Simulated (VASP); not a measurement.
# Ti2Ag in VASP: single point with PBEsol

Aim: the single point of Ti2Ag with PBEsol.

Everything below comes from runs of VASP 6.6.1. Logs are shortened: lines on timing, memory, paths and dates and some standing lists are left out, and cuts for length are marked.

## 1. Starting point

The cell holds a slab with vacuum, 3 atoms: a = 2.892 Å, b = 2.892 Å, c = 15.090 Å, α = 90.00°, β = 90.00°, γ = 90.00°.

The cell was built by a generator and needn't be a form met in nature.

## 2. Single point, PBEsol

Input file INCAR:

```
SYSTEM = Ti2Ag
ALGO     = Normal         ! electronic algorithm
DIPOL    = 0.5 0.5 0.500
EDIFF    = 1E-6           ! SCF threshold, eV
ENCUT    = 520            ! plane-wave cutoff, eV
GGA      = PS             ! functional
IDIPOL   = 3            
ISIF     = 2              ! what is computed and relaxed
ISMEAR   = 0              ! smearing method
LASPH    = .True.         ! aspherical terms in the spheres
LCHARG   = .False.        ! write CHGCAR
LDIPOL   = .True.       
LREAL    = .False.        ! projectors in reciprocal space
LWAVE    = .False.        ! write WAVECAR
NBANDS   = 24             ! bands
NELM     = 100            ! most SCF steps
PREC     = Accurate       ! precision mode
SIGMA    = 0.1            ! smearing width, eV
```

Input file KPOINTS:

```
k-points
0
Gamma
  6 6 1
  0 0 0
```

Input file POSCAR:

```
Ti2Ag
1.0
    2.8920700000      0.0000000000      0.0000000000
    0.0000000000      2.8920700000      0.0000000000
    0.0000000000      0.0000000000     15.0900000000
Ti Ag
2 1
Direct
    0.0000000000      0.0000000000      0.3644797900
    0.0000000000      0.0000000000      0.6355202100
    0.5000000000      0.5000000000      0.5000000000
```

Potentials or basis: VASP PAW PBE potentials, release 64 (Ti_sv, Ag).

Command:

```bash
$ cat potpaw_PBE.64/Ti_sv/POTCAR potpaw_PBE.64/Ag/POTCAR > POTCAR
$ mpirun -np 1 vasp_std > vasp.out
```

OUTCAR:

```text
SYSTEM = Ti2Ag
   EDIFF = 1E-6
   ENCUT = 520
   GGA = PS
   ISIF = 2
   ISMEAR = 0
   LASPH = .True.
   LREAL = .False.
   NELM = 100
   PREC = Accurate

 ion  position               nearest neighbor table
   1  0.000  0.000  0.364-   3 2.89   3 2.89   3 2.89   3 2.89
   2  0.000  0.000  0.636-   3 2.89   3 2.89   3 2.89   3 2.89
   3  0.500  0.500  0.500-   1 2.89   2 2.89   1 2.89   2 2.89   1 2.89   2 2.89   1 2.89   2 2.89

  LATTYP: Found a simple tetragonal cell.
 ALAT       =     2.8920700000
 C/A-ratio  =     5.2177160304

  Lattice vectors:

 A1 = (   2.8920700000,   0.0000000000,   0.0000000000)
 A2 = (   0.0000000000,   2.8920700000,   0.0000000000)
 A3 = (   0.0000000000,   0.0000000000,  15.0900000000)

Analysis of symmetry for initial positions (statically):
=====================================================================
 Subroutine PRICEL returns:
 Original cell was already a primitive cell.

 Routine SETGRP: Setting up the symmetry group for a
 simple tetragonal supercell.

 Subroutine GETGRP returns: Found 16 space group operations
 (whereof 16 operations were pure point group operations)
 out of a pool of 16 trial point group operations.

The static configuration has the point symmetry D_4h.

Analysis of symmetry for dynamics (positions and initial velocities):
=====================================================================
 Subroutine PRICEL returns:
 Original cell was already a primitive cell.

 Routine SETGRP: Setting up the symmetry group for a
 simple tetragonal supercell.

 Subroutine GETGRP returns: Found 16 space group operations
 (whereof 16 operations were pure point group operations)
 out of a pool of 16 trial point group operations.

The dynamic configuration has the point symmetry D_4h.

 Subroutine INISYM returns: Found 16 space group operations
 (whereof 16 operations are pure point group operations),
 and found     1 'primitive' translations

----------------------------------------------------------------------------------------

                                     Primitive cell

  volume of cell :     126.2138

  direct lattice vectors                    reciprocal lattice vectors
     2.892070000  0.000000000  0.000000000     0.345773097  0.000000000  0.000000000
     0.000000000  2.892070000  0.000000000     0.000000000  0.345773097  0.000000000
     0.000000000  0.000000000 15.090000000     0.000000000  0.000000000  0.066269052

  length of vectors
     2.892070000  2.892070000 15.090000000     0.345773097  0.345773097  0.066269052

  position of ions in fractional coordinates (direct lattice)
     0.000000000  0.000000000  0.364479790
     0.000000000  0.000000000  0.635520210
     0.500000000  0.500000000  0.500000000

  ion indices of the primitive-cell ions
   primitive index   ion index
                 1           1
                 2           2
                 3           3

----------------------------------------------------------------------------------------

 KPOINTS: k-points

Automatic generation of k-mesh.
 Grid dimensions read from file:
 generate k-points for:    6    6    1

 Generating k-lattice:

  Cartesian coordinates                     Fractional coordinates (reciprocal lattice)
     0.057628849  0.000000000  0.000000000     0.166666667  0.000000000  0.000000000
     0.000000000  0.057628849  0.000000000     0.000000000  0.166666667  0.000000000
     0.000000000  0.000000000  0.066269052     0.000000000  0.000000000  1.000000000

  Length of vectors
     0.057628849  0.057628849  0.066269052

  Shift w.r.t. Gamma in fractional coordinates (k-lattice)
     0.000000000  0.000000000  0.000000000

 Subroutine IBZKPT returns following result:
 ===========================================

 Found     10 irreducible k-points:

 Following reciprocal coordinates:
            Coordinates               Weight
  0.000000  0.000000  0.000000      1.000000
  0.166667  0.000000  0.000000      4.000000
  0.333333  0.000000  0.000000      4.000000
  0.500000  0.000000  0.000000      2.000000
  0.166667  0.166667  0.000000      4.000000
  0.333333  0.166667  0.000000      8.000000
  0.500000  0.166667  0.000000      4.000000
  0.333333  0.333333  0.000000      4.000000
  0.500000  0.333333  0.000000      4.000000
  0.500000  0.500000  0.000000      1.000000
   k-points           NKPTS =     10   k-points in BZ     NKDIM =     10   number of bands    NBANDS=     24
   number of dos      NEDOS =    301   number of ions     NIONS =      3
   total plane-waves  NPLWV =  64512
   dimension x,y,z NGX =    24 NGY =   24 NGZ =  112
   dimension x,y,z NGXF=    48 NGYF=   48 NGZF=  224
   ions per type =               2   1
   NGX,Y,Z   is equivalent  to a cutoff of  13.80, 13.80, 12.34 a.u.
   NGXF,Y,Z  is equivalent  to a cutoff of  27.59, 27.59, 24.68 a.u.
 SYSTEM =  Ti2Ag
   PREC   = accura    normal or accurate (medium, high low for compatibility)
   ISTART =      0    job   : 0-new  1-cont  2-samecut
   ICHARG =      2    charge: 1-file 2-atom 10-const
   ISPIN  =      1    spin polarized calculation?
   LNONCOLLINEAR =      F non collinear calculations
   LSORBIT =      F    spin-orbit coupling
   LASPH  =      T    aspherical Exc in radial PAW
   ENCUT  =  520.0 eV  38.22 Ry    6.18 a.u.   5.38  5.38 28.06*2*pi/ulx,y,z
   NELM   =    100;   NELMIN=  2; NELMDL= -5     # of ELM steps
   EDIFF  = 0.1E-05   stopping-criterion for ELM
   LREAL  =      F    real-space projection
   EDIFFG = 0.1E-04   stopping-criterion for IOM
   NSW    =      0    number of steps for IOM
   IBRION =     -1    ionic relax: 0-MD 1-quasi-New 2-CG
   NFREE  =      0    steps in history (QN), initial steepest desc. (CG)
   ISIF   =      2    stress and relaxation
   ISYM   =      2    0-nonsym 1-usesym 2-fastsym
   POTIM  = 0.5000    time-step for ionic-motion
   TEBEG  =    0.0;   TEEND  =   0.0 temperature during run
   PSTRESS=    0.0 pullay stress
   NELECT =      35.0000    total number of electrons
   NUPDOWN=      -1.0000    fix difference up-down
   EMIN   =  10.00;   EMAX   =-10.00  energy-range for DOS
   EFERMI =   0.00;   METHOD = LEGACY
   ISMEAR =     0;   SIGMA  =   0.10  broadening in eV -4-tet -1-fermi 0-gaus
   EFERMI_NEDOS =   21; number of points for ismear=-14 and -15
   IALGO  =     38    algorithm
   IMIX   =      4    mixing-type and parameters
     AMIX     =   0.40;   BMIX     =  1.00
     AMIX_MAG =   1.60;   BMIX_MAG =  1.00
  volume/ion in A,a.u.               =      42.07       283.91
  Fermi-wavevector in a.u.,A,eV,Ry     =   1.067567  2.017410 15.506557  1.139700
  Thomas-Fermi vector in A             =   2.203188
   LORBIT       =      0    0 simple, 1 ext, 2 COOP (PROOUT), +10 PAW based schemes
   GGA     = PS    functional components
   LHFCALC =     F    Hartree Fock is set to
   AEXX    =    0.0000 exact exchange contribution
   IVDW    =     0    specifies the selected vdW correction
   LEPSILON=     F    determine dielectric tensor
   LRPA    =     F    only Hartree local field effects (RPA)
 non-spin polarized calculation
 Gauss-broadening in eV      SIGMA  =   0.10
  energy-cutoff  :      520.00
  volume of cell :      126.21
 maximum number of plane-waves:      3427
 NGX is ok and might be reduce to    24
   NGX = 11   NGY = 11   NGZ = 57

 dipolmoment           0.000000      0.000000      0.000000 electrons x Angstroem

 number of electron      35.0000003 magnetization

 dipolmoment           0.000000      0.000000     -0.000000 electrons x Angstroem

 Free energy of the ion-electron system (eV)
  ---------------------------------------------------
  ext. energy  EPLUGINS =         0.00000000
  ---------------------------------------------------
  free energy    TOTEN  =       -17.19550884 eV

  energy without entropy =      -17.17289145  energy(sigma->0) =      -17.18420015

 E-fermi :   1.2710     XC(G=0):  -6.2366

 val. band max:        1.2260045015   @ k =   0.0000   0.0000   0.0000
 cond. band min:       1.3059106763   @ k =   0.0000   0.0000   0.0000
 fundamental gap:      0.0799061748
 Fermi energy:         1.2709874592

 k-point     1 :       0.0000    0.0000    0.0000
  band No.  band energies     occupation
      1     -55.6971      2.00000
      2     -55.6967      2.00000
      3     -32.2676      2.00000
      4     -32.2602      2.00000
      5     -31.7314      2.00000
      6     -31.7314      2.00000
[... 16 lines left out ...]
     23       2.9321      0.00000
     24       3.2448      0.00000

 k-point     2 :       0.1667    0.0000    0.0000
  band No.  band energies     occupation
      1     -55.6863      2.00000
      2     -55.6860      2.00000
      3     -32.2569      2.00000
      4     -32.2504      2.00000
      5     -31.8257      2.00000
      6     -31.8253      2.00000
[... 16 lines left out ...]
     23       3.0421      0.00000
     24       3.2353      0.00000

 k-point     3 :       0.3333    0.0000    0.0000
  band No.  band energies     occupation
      1     -55.6647      2.00000
      2     -55.6645      2.00000
      3     -32.2352      2.00000
      4     -32.2310      2.00000
      5     -32.0115      2.00000
      6     -32.0100      2.00000
[... 16 lines left out ...]
     23       3.1269      0.00000
     24       3.2831      0.00000
[... 136 lines left out ...]
 k-point     9 :       0.5000    0.3333    0.0000
  band No.  band energies     occupation
      1     -55.6225      2.00000
      2     -55.6224      2.00000
      3     -32.1963      2.00000
      4     -32.1918      2.00000
      5     -32.0658      2.00000
      6     -32.0657      2.00000
[... 16 lines left out ...]
     23       3.5839      0.00000
     24       4.1520      0.00000

 k-point    10 :       0.5000    0.5000    0.0000
  band No.  band energies     occupation
      1     -55.6121      2.00000
      2     -55.6119      2.00000
      3     -32.1869      2.00000
      4     -32.1819      2.00000
      5     -32.0540      2.00000
      6     -32.0540      2.00000
[... 16 lines left out ...]
     23       4.6769      0.00000
     24       4.7871      0.00000

------------------------ aborting loop because EDIFF is reached ----------------------------------------

 vacuum level on the upper side and lower side of the slab       (xc-potential included)        -0.590        -0.590

  FORCE on cell =-STRESS in cart. coord.  units (eV):
  Direction    XX          YY          ZZ          XY          YZ          ZX
  --------------------------------------------------------------------------------------
  -------------------------------------------------------------------------------------
  Total       -5.1087363     -5.1087363     -1.3189320      0.0000000      0.0000000      0.0000000
  in kB      -64.8510822    -64.8510822    -16.7427257      0.0000000      0.0000000      0.0000000
  external PRESSURE =     -48.8149634 kB  Pullay stress =       0.0000000 kB

 VOLUME and BASIS-vectors are now :
 -----------------------------------------------------------------------------
  energy-cutoff  :      520.00
  volume of cell :      126.21
      direct lattice vectors                 reciprocal lattice vectors
     2.892070000  0.000000000  0.000000000     0.345773097  0.000000000  0.000000000
     0.000000000  2.892070000  0.000000000     0.000000000  0.345773097  0.000000000
     0.000000000  0.000000000 15.090000000     0.000000000  0.000000000  0.066269052

 POSITION                                       TOTAL-FORCE (eV/Angst)
 -----------------------------------------------------------------------------------
      0.00000      0.00000      5.50000         0.000000      0.000000      0.317303
      0.00000      0.00000      9.59000        -0.000000     -0.000000     -0.317303
      1.44603      1.44603      7.54500         0.000000      0.000000      0.000000
 -----------------------------------------------------------------------------------
    total drift:                                0.000000      0.000000     -0.000000

  FREE ENERGIE OF THE ION-ELECTRON SYSTEM (eV)
  ---------------------------------------------------
  free  energy   TOTEN  =       -17.1955088450 eV

  energy  without entropy=      -17.1728914459  energy(sigma->0) =      -17.18420015

 vacuum level on the upper side and lower side of the slab         4.786         4.786
```

Wall time 30 s (1 thread of Intel Xeon Platinum 8375C at 2.90GHz (Ice Lake), shared host); peak memory 0.25 GiB.

Results:

```yaml
Free_energy: -17.1955 eV
Largest_force: 0.317 eV/Å
Band_gap_on_the_k_mesh: none (metal or under the smearing width)
```

Forces in eV/Å, atoms in the order of the input:
```
Ti   0.000  0.000  0.317
Ti   0.000  0.000 -0.317
Ag   0.000  0.000  0.000
```

Caveat: the k mesh is coarse (spacing up to 0.36 Å⁻¹), so the values aren't converged; the PAW data sets were made with another functional, which shifts forces and pressure a little.
